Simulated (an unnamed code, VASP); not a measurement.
# TiRe (Re-Ti-Ti-Re stack, (111) layers) in two plane-wave programs, part 2 of 3

One calculation is typed for both programs; each brings its own data sets. How far apart do they land? The cell is taken from a series of runs on this material, whose earlier steps may have relaxed, scaled, displaced or heated it; both programs get it as it stands.

VASP 6.6.1 and the unnamed code.

So far: Set-up; VASP: zone-centre phonons, PBEsol.

**2. VASP: zone-centre phonons, PBEsol (continued)**

Level of this step: PBEsol; plane waves and PAW (Re, Ti_sv) (VASP).

Parts of OUTCAR (step 2):

```text
ion  position               nearest neighbor table
   1  0.000  0.000  0.145-   3 2.82   3 2.82   3 2.82
   2  0.000  0.000  0.331-   4 2.82   4 2.82   4 2.82
   3  0.333  0.667  0.207-   1 2.82   1 2.82   1 2.82   4 2.83   4 2.83   4 2.83
   4  0.667  0.333  0.269-   2 2.82   2 2.82   2 2.82   3 2.83   3 2.83   3 2.83

  LATTYP: Found a hexagonal cell.
 ALAT       =     2.6847843089
 C/A-ratio  =    14.1977965094

 Subroutine GETGRP returns: Found 12 space group operations
 (whereof  6 operations were pure point group operations)

The static configuration has the point symmetry C_3v.
 The point group associated with its full space group is D_3d.

 Found     10 irreducible k-points:

   k-points           NKPTS =     10   k-points in BZ     NKDIM =     10   number of bands    NBANDS=     25

   dimension x,y,z NGX =    24 NGY =   24 NGZ =  320
   dimension x,y,z NGXF=    48 NGYF=   48 NGZF=  640

   ENCUT  =  600.0 eV  44.10 Ry    6.64 a.u.   5.36  5.36 76.13*2*pi/ulx,y,z

   NELECT =      38.0000    total number of electrons

 k-points in reciprocal lattice and weights: Automatic mesh
   0.00000000  0.00000000  0.00000000       0.016
   0.12500000  0.00000000  0.00000000       0.094
   0.25000000  0.00000000  0.00000000       0.094
   0.37500000  0.00000000  0.00000000       0.094
   0.50000000  0.00000000  0.00000000       0.047
   0.12500000  0.12500000  0.00000000       0.094
   0.25000000  0.12500000  0.00000000       0.188
   0.37500000  0.12500000  0.00000000       0.188
   0.25000000  0.25000000  0.00000000       0.094
   0.37500000  0.25000000  0.00000000       0.094

 average (electrostatic) potential at core
       1 -48.5965       2 -48.5965       3 -81.7151       4 -81.7151

  Total       -0.8921922     -0.8921922     -0.4499555      0.0000000      0.0000000     -0.0000000
  in kB       -6.0074370     -6.0074370     -3.0297053      0.0000000      0.0000000     -0.0000000
  external PRESSURE =      -5.0148598 kB  Pullay stress =       0.0000000 kB

  energy-cutoff  :      600.00
  volume of cell :      237.95
      direct lattice vectors                 reciprocal lattice vectors
     2.684784309  0.000002652  0.000000000     0.372469187  0.215045676  0.000000000
    -1.342394451  2.325090089  0.000000000    -0.000000425  0.430090616  0.000000000
     0.000000000  0.000000000 38.118021289     0.000000000  0.000000000  0.026234310

 POSITION                                       TOTAL-FORCE (eV/Angst)
 -----------------------------------------------------------------------------------
      0.00000      0.00000      5.53870         0.000000     -0.000000      0.051368
      0.00000      0.00000     12.62031         0.000000      0.000000     -0.051368
     -0.00000      1.55006      7.89410        -0.000000      0.000000      0.028355
      1.34239      0.77503     10.26491        -0.000000      0.000000     -0.028355
 -----------------------------------------------------------------------------------
    total drift:                               -0.000000     -0.000000     -0.000033

 Eigenvectors and eigenvalues of the dynamical matrix
 ----------------------------------------------------

   1 f  =    8.565897 THz    53.821121 2PiTHz  285.727584 cm-1    35.425690 meV
             X         Y         Z           dx          dy          dz
      0.000000  0.000000  5.538704     0.000000   -0.000000    0.201824
      0.000000  0.000000 12.620306    -0.000000    0.000000   -0.201824
     -0.000002  1.550061  7.894104     0.000000   -0.000000   -0.677692
      1.342391  0.775032 10.264906    -0.000000    0.000000    0.677692

   2 f  =    7.085681 THz    44.520649 2PiTHz  236.352890 cm-1    29.304010 meV
             X         Y         Z           dx          dy          dz
      0.000000  0.000000  5.538704     0.000000   -0.000000    0.305563
      0.000000  0.000000 12.620306    -0.000000    0.000000    0.305563
     -0.000002  1.550061  7.894104     0.000000   -0.000000   -0.637676
      1.342391  0.775032 10.264906    -0.000000    0.000000   -0.637676

   3 f  =    3.114658 THz    19.569972 2PiTHz  103.893802 cm-1    12.881184 meV
             X         Y         Z           dx          dy          dz
      0.000000  0.000000  5.538704     0.045474   -0.070405    0.000000
      0.000000  0.000000 12.620306    -0.045474    0.070405    0.000000
     -0.000002  1.550061  7.894104     0.380944   -0.589794    0.000000
      1.342391  0.775032 10.264906    -0.380944    0.589794    0.000000

   4 f  =    3.114658 THz    19.569972 2PiTHz  103.893802 cm-1    12.881184 meV
             X         Y         Z           dx          dy          dz
      0.000000  0.000000  5.538704    -0.070405   -0.045474    0.000000
      0.000000  0.000000 12.620306     0.070405    0.045474   -0.000000
     -0.000002  1.550061  7.894104    -0.589794   -0.380944   -0.000000
      1.342391  0.775032 10.264906     0.589794    0.380944    0.000000

   5 f  =    1.950707 THz    12.256656 2PiTHz   65.068595 cm-1     8.067474 meV
             X         Y         Z           dx          dy          dz
      0.000000  0.000000  5.538704     0.000000   -0.000000   -0.677692
      0.000000  0.000000 12.620306     0.000000    0.000000    0.677692
     -0.000002  1.550061  7.894104     0.000000   -0.000000   -0.201824
      1.342391  0.775032 10.264906    -0.000000   -0.000000    0.201824

   6 f  =    0.241147 THz     1.515173 2PiTHz    8.043808 cm-1     0.997305 meV
             X         Y         Z           dx          dy          dz
      0.000000  0.000000  5.538704    -0.311120    0.482327    0.000000
      0.000000  0.000000 12.620306    -0.311120    0.482327    0.000000
     -0.000002  1.550061  7.894104    -0.223866    0.347058    0.000000
      1.342391  0.775032 10.264906    -0.223866    0.347058    0.000000

   7 f  =    0.241147 THz     1.515173 2PiTHz    8.043808 cm-1     0.997305 meV
             X         Y         Z           dx          dy          dz
      0.000000  0.000000  5.538704     0.482327    0.311120    0.000000
      0.000000  0.000000 12.620306     0.482327    0.311120    0.000000
     -0.000002  1.550061  7.894104     0.347058    0.223866    0.000000
      1.342391  0.775032 10.264906     0.347058    0.223866    0.000000

   8 f/i=    0.159047 THz     0.999319 2PiTHz    5.305222 cm-1     0.657763 meV
             X         Y         Z           dx          dy          dz
      0.000000  0.000000  5.538704    -0.000000    0.000000   -0.637676
      0.000000  0.000000 12.620306    -0.000000    0.000000   -0.637676
     -0.000002  1.550061  7.894104    -0.000000    0.000000   -0.305563
      1.342391  0.775032 10.264906    -0.000000    0.000000   -0.305563

   9 f/i=    1.000094 THz     6.283777 2PiTHz   33.359550 cm-1     4.136055 meV
             X         Y         Z           dx          dy          dz
      0.000000  0.000000  5.538704    -0.589793   -0.380946    0.000000
      0.000000  0.000000 12.620306     0.589793    0.380946    0.000000
     -0.000002  1.550061  7.894104     0.070405    0.045474    0.000000
      1.342391  0.775032 10.264906    -0.070405   -0.045474    0.000000

  10 f/i=    1.000094 THz     6.283777 2PiTHz   33.359550 cm-1     4.136055 meV
             X         Y         Z           dx          dy          dz
      0.000000  0.000000  5.538704     0.380946   -0.589793    0.000000
      0.000000  0.000000 12.620306    -0.380946    0.589793    0.000000
     -0.000002  1.550061  7.894104    -0.045474    0.070405    0.000000
      1.342391  0.775032 10.264906     0.045474   -0.070405    0.000000

  11 f/i=    1.549116 THz     9.733386 2PiTHz   51.672963 cm-1     6.406628 meV
             X         Y         Z           dx          dy          dz
      0.000000  0.000000  5.538704     0.346915    0.224088   -0.000000
      0.000000  0.000000 12.620306     0.346915    0.224088    0.000000
     -0.000002  1.550061  7.894104    -0.482128   -0.311428   -0.000000
      1.342391  0.775032 10.264906    -0.482128   -0.311428    0.000000

  12 f/i=    1.549116 THz     9.733386 2PiTHz   51.672963 cm-1     6.406628 meV
             X         Y         Z           dx          dy          dz
      0.000000  0.000000  5.538704     0.224088   -0.346915   -0.000000
      0.000000  0.000000 12.620306     0.224088   -0.346915   -0.000000
     -0.000002  1.550061  7.894104    -0.311428    0.482128   -0.000000
      1.342391  0.775032 10.264906    -0.311428    0.482128   -0.000000

 ELASTIC MODULI CONTR FROM IONIC RELAXATION (kBar)
 Direction    XX          YY          ZZ          XY          YZ          ZX
 --------------------------------------------------------------------------------
 XX        -282.1575   -253.0363   -314.1678      0.0000     30.1987     -0.0001
 YY        -253.0363   -282.1575   -314.1678      0.0000    -30.1987      0.0001
 ZZ        -314.1678   -314.1678   -572.1537      0.0000      0.0000     -0.0000
 XY           0.0000      0.0000      0.0000    -14.5606      0.0001     23.0930
 YZ          30.1987    -30.1987      0.0000      0.0001    -62.6322      0.0000
 ZX          -0.0001      0.0001     -0.0000     23.0930      0.0000    -36.6253
 --------------------------------------------------------------------------------
```

The data set Re keeps the semicore shell frozen, which is cheaper and a little less accurate.

(Part 2 of 3 ends here.)

[Lines on the potential files, build, host, timing and source positions are cut from VASP's logs without a mark.]

[Logs are printed without paths, hosts, clocks, repeated set-up lines and the standing remarks that a program may print on its own settings, such as how far it seeks lower states.]

[Hosts, paths, dates, database ids (printed as entryN), source tags and the programs' standing remarks are cut or masked in the printed files.]

[VASP runs that did not converge can be left out without a line of their own.]
